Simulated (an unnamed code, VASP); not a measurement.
# Ta8B5P4 (Ta/BP/Ta): VASP beside the unnamed code

One calculation is typed for both programs; each brings its own data sets and cutoff. How far apart do they land?

Method: plane waves, with VASP 6.6.1 beside it; single point at PBE, in the unnamed code.

### Step 1. The starting structure

The cell holds 17 atoms: 8 Ta, 5 B and 4 P. Its edges and angles: a = 3.310 Å, b = 3.310 Å, c = 37.065 Å, α = 90.0°, β = 90.0°, γ = 90.0°. It derives from  (Ta/BP/Ta). Vacuum lies along c.

### Step 2. The unnamed code: single point, PBE

The unnamed code runs on its default PAW (the set named soft_2) files.

With cell and atoms fixed, the geometry can't cause a difference; cores, projectors, grids and the points listed under the comparison can.

Input file input.yaml:

```yaml
crystal:
  lattice:
    - [3.31, 0.0, 0.0]
    - [0.0, 3.31, 0.0]
    - [0.0, 0.0, 37.0646867363]
  atoms:
    - { symbol: Ta, position: [0.5, 0.5, 0.227170007], spin: 0.6 }
    - { symbol: Ta, position: [0.0, 0.0, 0.2666161453], spin: 0.6 }
    - { symbol: Ta, position: [0.5, 0.5, 0.3104863065], spin: 0.6 }
    - { symbol: Ta, position: [0.0, 0.0, 0.3566024675], spin: 0.6 }
    - { symbol: Ta, position: [0.0, 0.0, 0.6433975325], spin: 0.6 }
    - { symbol: Ta, position: [0.5, 0.5, 0.6895136935], spin: 0.6 }
    - { symbol: Ta, position: [0.0, 0.0, 0.7333838547], spin: 0.6 }
    - { symbol: Ta, position: [0.5, 0.5, 0.772829993], spin: 0.6 }
    - { symbol: B, position: [0.5, 0.5, 0.3773289673], spin: 0.6 }
    - { symbol: B, position: [0.0, 0.0, 0.4402510791], spin: 0.6 }
    - { symbol: B, position: [0.5, 0.5, 0.5], spin: 0.6 }
    - { symbol: B, position: [0.0, 0.0, 0.5597489209], spin: 0.6 }
    - { symbol: B, position: [0.5, 0.5, 0.6226710327], spin: 0.6 }
    - { symbol: P, position: [0.0, 0.5, 0.41075279], spin: 0.6 }
    - { symbol: P, position: [0.5, 0.0, 0.4699542465], spin: 0.6 }
    - { symbol: P, position: [0.0, 0.5, 0.5300457535], spin: 0.6 }
    - { symbol: P, position: [0.5, 0.0, 0.58924721], spin: 0.6 }
hamiltonian:
  xc: pbe
  pseudopotentials: { kind: paw }
magnetization:
  spin_polarized: true
kpoints:
  mp_grid: { grid: [8, 8, 1] }
scf:
  occupations: { method: fermi_dirac, width: 0.1 }
  n_extra_bands: 15
efield:
  axis: 3
  dipole_correction: true
  ramp_width: 0.04
output:
  forces: true
  eigenvalues: true
  write_density: true
  write_potential: true
  elf: true
  volumetric_format: npy
```

Run with:

```
$ dft run input.yaml --threads 8 --pin off --max-ram 18432MiB --backend cpu --events-out ev --progress --plain --runs-dir out
```

Numbers of over 12 decimals in the logs are rounded to 6 here.

Output:

```text
Warning: the band count 85 (scf.n_extra_bands) hosts the net moment |M| = 10.2000 μB (N_el = 139) but caps the reachable moment at 2·n_bands − N_el = 31.0000 μB, below the 92 bands that the automatic rule leaves for it — a moment growing past the seed, or the majority channel's smearing tail, pins there with fewer empty majority states than that count leaves; raise or omit scf.n_extra_bands unless the cap is intended
scf.n_extra_bands = 15 over 70 filled bands (N_el = 139.0): the run solves 85 bands
Engine: dft, aarch64-unknown-linux-gnu
Pseudopotentials: kind: paw
Pseudopotential: Ta, paw, valence charge 13, recommended cutoff 420 eV (normal), Ta.paw
Pseudopotential: B, paw, valence charge 3, recommended cutoff 420 eV (normal), B.paw
Pseudopotential: P, paw, valence charge 5, recommended cutoff 420 eV (normal), P.paw
Functional definition: PBE
  parameter kappa = 0.804
  parameter beta = 0.066725
  exchange = pbe_x(kappa = kappa, mu = beta*pi^2/3)
  correlation = pbe_c(beta = beta)
Crystal: 17 atoms, lattice volume = 406.084 Å³
Basis set: ecut = 420 eV, 7995 PW (Γ), exchange–correlation on 48×48×500 points (8 copies of the dense FFT grid, shifted against one another)
Bands: 85, of which v1, the nominal top of the filled ones, is band 70 counted from 1 (69 counted from 0)
Symmetry: 4 space group operations
k-points: 25 of 64
Non-local potential: Ta, projectors of the file, l = 0: 3, l = 1: 2, l = 2: 2, l = 3: 1
Non-local potential: B, projectors of the file, l = 0: 2, l = 1: 2, l = 2: 1
Non-local potential: P, projectors of the file, l = 0: 2, l = 1: 2, l = 2: 2
PAW form: soft (Blöchl's): semilocal exchange-correlation on the pseudo side does not see the compensation charge
PAW one-centre angular grid: Ta, 590 points (default); XC on 64 Gauss nodes
PAW one-centre angular grid: B, 110 points (default); XC on 64 Gauss nodes
PAW one-centre angular grid: P, 110 points (default); XC on 64 Gauss nodes
Initial density: superposition of atomic densities (neutral atoms: chi_scale 0, normalization atom)
Starting moments: Σ|m| = 10.2 μB on 17 of 17 sites
Initial wavefunctions: pseudopotential atomic-orbital guess
Functional: x = pbe(κ = 0.804, μ = 0.219515), c = pbe(β = 0.066725)
SCF iter   1: F=—  HF=-83235.956512 eV  |F-HF|=—  |Δ(HF+E_count)|=         —  Δρ=3.06e-2 (↑3.06e-2 ↓3.01e-2)  dr2=1.05e2  dr2_m=1.13e0  M=0.712 μB ∫|m|=0.757 μB  β_m=0.32  ethr=3.10e-3  p=0.000 e·Å  D=1.21e-13 V/Å  ΔV_dip=-0.00 eV  dr2_dipole=4.21e-6  V_vac-E_F(+/−)=6.54/6.54 eV  ⟨swp⟩=8.8  Hψ=21961  notcnv=0
Mixer restart at iter 1: flushing history
efield: sawtooth ramp at fractional position 0.9800 (placed from the atoms, in the widest stretch of the axis that holds none; the zero of the levels goes with the place), width 0.0400; the density the first Hamiltonian is built on has a dipole p = 0.000 e·Å; the dipole correction subtracts the counter field D = 1.21e-13 V/Å, which shifts the + side's vacuum level by -0.00 eV against the − side's; the planar-averaged density in the ramp window peaks in size at 3.6e-6 e/Å³
preconditioner: auto → LDOS  [metal: Δε(μ)=0.025 eV  Ē_g=6.559 eV  σ=0.100 eV  W_gap=0.06  n_scr=86 (ndim 8)  ℏωp=16.0 eV  f_vac=0.349  D(μ)=6.28/eV (n_scr^D=18)]
spin=Collinear: LDOS preconditioning applied to the charge; magnetization (m = ρ↑ − ρ↓) channel mixes plain (no charge-response kernel on spin).
SCF iter   2: F=—  HF=-83247.553891 eV  |F-HF|=—  |Δ(HF+E_count)|=    1.16e1  Δρ=1.98e-2 (↑1.98e-2 ↓1.87e-2)  dr2=4.18e1  dr2_m=5.44e-1  M=0.537 μB ∫|m|=0.592 μB  β_m=0.47  ethr=3.10e-3  p=-0.000 e·Å  D=-4.77e-5 V/Å  ΔV_dip=0.00 eV  dr2_dipole=1.01e-7  V_vac-E_F(+/−)=4.94/4.94 eV  ⟨swp⟩=4.7  Hψ=8713  notcnv=0  defer=18
density mixer auto → msr1: a metal under ldos (density of states about μ 1.03 of a free-electron gas's, 86 screened modes)
SCF iter   3: F=—  HF=-83259.365571 eV  |F-HF|=—  |Δ(HF+E_count)|=    1.18e1  Δρ=6.51e-3 (↑6.51e-3 ↓5.13e-3)  dr2=9.74e0  dr2_m=3.70e-2  M=0.188 μB ∫|m|=0.231 μB  β_m=0.59  ethr=3.10e-3  p=-0.000 e·Å  D=-5.00e-5 V/Å  ΔV_dip=0.00 eV  dr2_dipole=2.98e-6  V_vac-E_F(+/−)=2.97/2.97 eV  ⟨swp⟩=5.7  Hψ=11305  notcnv=0  defer=11
SCF iter   4: F=—  HF=-83259.848897 eV  |F-HF|=—  |Δ(HF+E_count)|=   4.83e-1  Δρ=2.09e-3 (↑2.09e-3 ↓1.70e-3)  dr2=2.52e-1  dr2_m=2.98e-3  M=0.076 μB ∫|m|=0.104 μB  β_m=0.61  ethr=3.10e-3  p=-0.000 e·Å  D=-1.34e-5 V/Å  ΔV_dip=0.00 eV  dr2_dipole=3.38e-7  V_vac-E_F(+/−)=3.46/3.46 eV  ⟨swp⟩=4.3  Hψ=6297  notcnv=0  defer=2
SCF iter   5: F=—  HF=-83259.885418 eV  |F-HF|=—  |Δ(HF+E_count)|=   3.65e-2  Δρ=6.59e-4 (↑6.59e-4 ↓5.81e-4)  dr2=1.55e-2  dr2_m=2.31e-4  M=0.030 μB ∫|m|=0.052 μB  β_m=0.65  ethr=1.82e-4  p=-0.000 e·Å  D=-9.23e-6 V/Å  ΔV_dip=0.00 eV  dr2_dipole=3.56e-10  V_vac-E_F(+/−)=3.58/3.58 eV  ⟨swp⟩=2.5  Hψ=6856  notcnv=0
SCF iter   6: F=—  HF=-83259.887306 eV  |F-HF|=—  |Δ(HF+E_count)|=   1.89e-3  Δρ=2.74e-4 (↑2.74e-4 ↓2.08e-4)  dr2=1.65e-3  dr2_m=4.22e-5  M=0.015 μB ∫|m|=0.028 μB  β_m=0.72  ethr=1.11e-5  p=-0.000 e·Å  D=-4.12e-6 V/Å  ΔV_dip=0.00 eV  dr2_dipole=2.95e-8  V_vac-E_F(+/−)=3.69/3.69 eV  ⟨swp⟩=2.3  Hψ=6680  notcnv=0
[...]
SCF iter  11: F=—  HF=-83259.887795 eV  |F-HF|=—  |Δ(HF+E_count)|=   1.37e-7  Δρ=1.94e-6 (↑1.94e-6 ↓1.70e-6)  dr2=4.30e-8  dr2_m=7.60e-9  M=0.000 μB ∫|m|=0.001 μB  β_m=0.74  ethr=4.59e-10  p=0.000 e·Å  D=1.40e-8 V/Å  ΔV_dip=-0.00 eV  dr2_dipole=4.09e-12  V_vac-E_F(+/−)=3.80/3.80 eV  ⟨swp⟩=2.6  Hψ=6885  notcnv=0
SCF iter  12: F=—  HF=-83259.887795 eV  |F-HF|=—  |Δ(HF+E_count)|=   5.92e-8  Δρ=9.84e-7 (↑9.08e-7 ↓9.84e-7)  dr2=4.82e-9  dr2_m=2.68e-9  M=0.000 μB ∫|m|=0.000 μB  β_m=0.86  ethr=3.09e-11  p=-0.000 e·Å  D=-3.29e-9 V/Å  ΔV_dip=0.00 eV  dr2_dipole=1.15e-15  V_vac-E_F(+/−)=3.80/3.80 eV  ⟨swp⟩=2.7  Hψ=7865  notcnv=0
SCF iter  13: F=—  HF=-83259.887795 eV  |F-HF|=—  |Δ(HF+E_count)|=   1.88e-8  Δρ=4.49e-7 (↑4.49e-7 ↓4.13e-7)  dr2=8.47e-10  dr2_m=6.21e-10  M=0.000 μB ∫|m|=0.000 μB  β_m=0.93  ethr=3.47e-12  p=0.000 e·Å  D=1.74e-9 V/Å  ΔV_dip=-0.00 eV  dr2_dipole=1.52e-13  V_vac-E_F(+/−)=3.80/3.80 eV  ⟨swp⟩=3.5  Hψ=9964  notcnv=0
SCF iter  14: F=-83259.887795 eV  HF=-83259.887795 eV  |F-HF|=3.78e-10  |Δ(HF+E_count)|=   2.36e-9  Δρ=1.96e-7 (↑1.56e-7 ↓1.96e-7)  dr2=7.27e-10  dr2_m=7.41e-11  M=0.000 μB ∫|m|=0.000 μB  ethr=1.00e-12  p=-0.000 e·Å  D=-2.49e-9 V/Å  ΔV_dip=0.00 eV  dr2_dipole=4.72e-14  V_vac-E_F(+/−)=3.80/3.80 eV  ⟨swp⟩=13.7  Hψ=34158  notcnv=0
SCF 1 converged in 14 iterations: F = -83259.887795 eV  dr2 = 7.27e-10
  greatest PAW one-centre occupation: 1.000 electrons in one spin orbital (limit 2), on the Ta atom at site 6 (counted from 0), in its partial waves of l = 0
WARN: the starting moments were not kept: the SCF closed with an absolute magnetisation of 7.3e-5 μB, where they sum to 10.2 μB in size (17 sites). That is at most 0.1 of that sum. Measured as dr2_m measures the in/out step, that magnetisation stands 1.7e-10 eV from none, at or under the dr2_threshold of 1.0e-7 eV: it is no larger than a step whose dr2_m would equal this threshold. The system may hold no moment; this [...]
WARN: The output density's exchange-correlation potential varies sharply where the density is thin. Do not read a vacuum level from v_tot or v_xc, or from such a field of the output density. On a cell that repeats whose density bears no net charge and no dipole along the vacuum's axis use v_es (v_loc + v_h of the components); under efield.dipole_correction with no amplitude use v_es + v_field, which holds any externa [...]
SCF converged after 14 iterations
Magnetization: 0.0000 μB (69.5000 up, 69.5000 down)
Absolute magnetization: 0.0001 μB (∫|ρ↑−ρ↓|, with the PAW one-centre terms)
Spin contamination: 0.0000 ħ² per cell (⟨S²⟩ above its minimum at these occupations)
Per-site moments (μB) at R_I (Å): [(1.1344396614513049e-5, 1.138355), (-3.922750005040585e-6, 1.138355), (-1.3778642719202474e-6, 1.021970), (5.305710421066878e-7, 1.016142), (5.244377984530842e-7, 1.016142), (-1.3593763886000893e-6, 1.021970), (-3.872728165240112e-6, 1.138355), (1.1200612105132034e-5, 1.138355), (-4.5581718753798304e-8, 0.852764), (4.7966516089489904e-8, 0.818210), (2.1197270547944943e-8, 0.822853), (4.714208902853765e-8, 0.818210), (-4.397776855143932e-8, 0.852764), (2.5973023552913354e-8, 0.818210), (7.594777494907535e-9, 0.819941), (8.07083750947559e-9, 0.819941), (2.625272667823417e-8, 0.818210)]
Free energy (F): -83259.887795 eV
Harris-Foulkes:  -83259.887795 eV  (|F-HF|=3.78e-10)
Internal energy: -83259.658030 eV  (E = F + TS)
E sigma→0 (E₀):  -83259.772912 eV
Entropy (-TS):   -0.229765 eV (-13.516 meV/atom)
Fermi energy:    7.935609 eV
Dipole field:    D = 0.000000 V/Å  (p = 0.000000 e·Å, saw-weighted, corrected)
Work function:   Φ+ = 3.7958 eV   Φ− = 3.7958 eV
Levels:          The Fermi level and band energies are counted from a zero that moves with the ramp; work functions are not
--- Per-component energies (eV) ---
  E_band       = -1985.844325
  E_kinetic    = 3450.921949
  E_local      = -129003.250250  (includes V_loc(G=0)·N_el)
  E_nonlocal   = 308.357110
  E_hartree    = 63135.329310
  E_xc         = -2153.959223
  E_vxc        = -2065.804783  (∫ρ·V_xc dr)
  E_paw        = -69842.867879  (= ΣΔE_a)
  E_vpaw       = -946.730398  (= ΣTr[D̂ρ^β])
  E_aug_tail   = 0.001192  (compensation charges beyond the density's cutoff)
  E_efield     = 0.000000  (sawtooth field / dipole correction)
  E_vefield    = 0.000000  (∫n·V_field dr)
  E_ewald      = 50845.809762
  E_smearing   = -0.229765  (= −TS)
  E_closure    = -0.000000  (closes the sum)
  Σ components = -83259.887795   (vs F -83259.887795, Δ=0.00e0)
--- Forces (eV/Å), atoms counted from 1 ---
  atom   1  Ta     0.00000000     0.00000000    -0.23604798
  atom   2  Ta     0.00000000     0.00000000     0.11432726
  atom   3  Ta     0.00000000     0.00000000     0.03014886
  atom   4  Ta     0.00000000     0.00000000     0.12836687
  atom   5  Ta     0.00000000     0.00000000    -0.12836689
  atom   6  Ta     0.00000000     0.00000000    -0.03014712
  atom   7  Ta     0.00000000     0.00000000    -0.11432883
  atom   8  Ta     0.00000000     0.00000000     0.23604652
  atom   9  B      0.00000000     0.00000000    -0.00261240
  atom  10  B      0.00000000     0.00000000     0.01588071
  atom  11  B      0.00000000     0.00000000    -0.00000019
  atom  12  B      0.00000000     0.00000000    -0.01588070
  atom  13  B      0.00000000     0.00000000     0.00261221
  atom  14  P      0.00000000     0.00000000    -0.03507342
  atom  15  P      0.00000000     0.00000000    -0.00833429
  atom  16  P      0.00000000     0.00000000     0.00833424
  atom  17  P      0.00000000     0.00000000     0.03507352
  max |Σ_I F_I| component: 1.64e-6 eV/Å
--- Band table (eV; the first three rows and the last of 50) ---
  k-point 0 ↑: bands = [... 66 lower, 7.9019, 7.9091, 8.0296, 8.2517, 8.2517, 8.2947, 8.2947, 8.3459, ... 11 higher]
  k-point 1 ↑: bands = [... 66 lower, 7.6030, 7.7880, 7.9655, 8.0930, 8.2193, 8.2194, 8.4089, 8.4914, ... 11 higher]
  k-point 2 ↑: bands = [... 66 lower, 7.4241, 7.4446, 7.5946, 8.0907, 8.1768, 8.1894, 8.2446, 8.2557, ... 11 higher]
  k-point 24 ↓: bands = [... 66 lower, 7.4669, 7.4669, 7.5623, 7.5623, 8.3746, 8.9213, 9.3640, 9.3640, ... 11 higher]
```

It took 65 s on 8 threads of Arm Neoverse V2, shared host; peak memory 2.3 GiB; 8.2 min of CPU time.

The column dr2 measures how far the density is from self-consistency, as an energy; F and HF (Harris–Foulkes) agree once it is small.

(Part 1 of 2 ends here.)

[Lines on the potential files, build, host, timing and source positions are cut from VASP's logs without a mark.]

[Logs are printed without paths, hosts, clocks, repeated set-up lines and the standing remarks that a program may print on its own settings, such as how far it seeks lower states.]

[Hosts, paths, dates, database ids (printed as entryN), source tags and the programs' standing remarks are cut or masked in the printed files.]
